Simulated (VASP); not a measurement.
A convergence study with VASP on TiB2 (space group P1): a few settings are varied, all else stays as given below, so the limit is that of these other settings. The cell's lengths are 1 % over those of the tabulated start and all three atoms are moved off their ideal sites, so it is off equilibrium.

```
TiB2
1.0
    1.53015    -2.65030     0.00000
    1.53015     2.65030     0.00000
    0.00000     0.00000     3.26230
Ti B
1 2
Direct
  0.99067   0.99826   0.00354
  0.33601   0.65392   0.47902
  0.69312   0.36763   0.51745
```

Level of theory: PBE GGA, VASP's PBE PAW potentials (set 64) (plane waves; VASP). The last row used: 900 eV cut-off, 10×10×8 Γ-centred mesh, first-order Methfessel-Paxton smearing of 0.10 eV, potentials Ti_sv B_h.

Energies of different potentials or hybrids have different zeros.

```
setting                        E (eV/atom)  pressure (GPa)  largest force (eV/Å)  plane waves
-----------------------------  -----------  --------------  --------------------  -----------
ENCUT = 300, POTCAR Ti_sv B        -8.0687           -6.39                 1.791          327
ENCUT = 400, POTCAR Ti_sv B        -8.0783           -5.24                 1.805          494
ENCUT = 520, POTCAR Ti_sv B        -8.0801           -4.95                 1.803          726
ENCUT = 700, POTCAR Ti_sv B        -8.0813           -4.93                 1.802         1142
ENCUT = 900, POTCAR Ti_sv B        -8.0815           -4.89                 1.802         1660
ENCUT = 300, POTCAR Ti B           -8.0300           -6.63                 1.788          327
ENCUT = 400, POTCAR Ti B           -8.0382           -4.98                 1.805          494
ENCUT = 520, POTCAR Ti B           -8.0384           -5.00                 1.803          726
ENCUT = 700, POTCAR Ti B           -8.0394           -4.99                 1.803         1142
ENCUT = 900, POTCAR Ti B           -8.0395           -4.97                 1.803         1660
ENCUT = 300, POTCAR Ti_pv B        -8.0566           -6.81                 1.786          327
ENCUT = 400, POTCAR Ti_pv B        -8.0654           -4.78                 1.804          494
ENCUT = 700, POTCAR Ti_pv B        -8.0668           -4.77                 1.803         1142
ENCUT = 900, POTCAR Ti_pv B        -8.0669           -4.75                 1.803         1660
ENCUT = 300, POTCAR Ti_sv B_s      -8.0700           -5.11                 1.799          327
ENCUT = 400, POTCAR Ti_sv B_s      -8.0744           -5.28                 1.803          494
ENCUT = 520, POTCAR Ti_sv B_s      -8.0780           -4.80                 1.806          726
ENCUT = 700, POTCAR Ti_sv B_s      -8.0784           -4.75                 1.806         1142
ENCUT = 900, POTCAR Ti_sv B_s      -8.0785           -4.73                 1.806         1660
ENCUT = 300, POTCAR Ti_sv B_h      -7.8816          -16.51                 1.645          327
ENCUT = 400, POTCAR Ti_sv B_h      -7.9817          -12.51                 1.911          494
ENCUT = 520, POTCAR Ti_sv B_h      -8.0483           -8.13                 1.784          726
ENCUT = 700, POTCAR Ti_sv B_h      -8.0772           -5.71                 1.806         1142
ENCUT = 900, POTCAR Ti_sv B_h      -8.0811           -5.02                 1.798         1660
```

Left out are rungs that failed or repeat a setting and relaxations that didn't move; long series are thinned to 24 rows.

The structure was generated: TiB2 was put into the AlB2 structure type, that of its known phase. The cell was not relaxed at this level, it is distorted from the ideal structure.
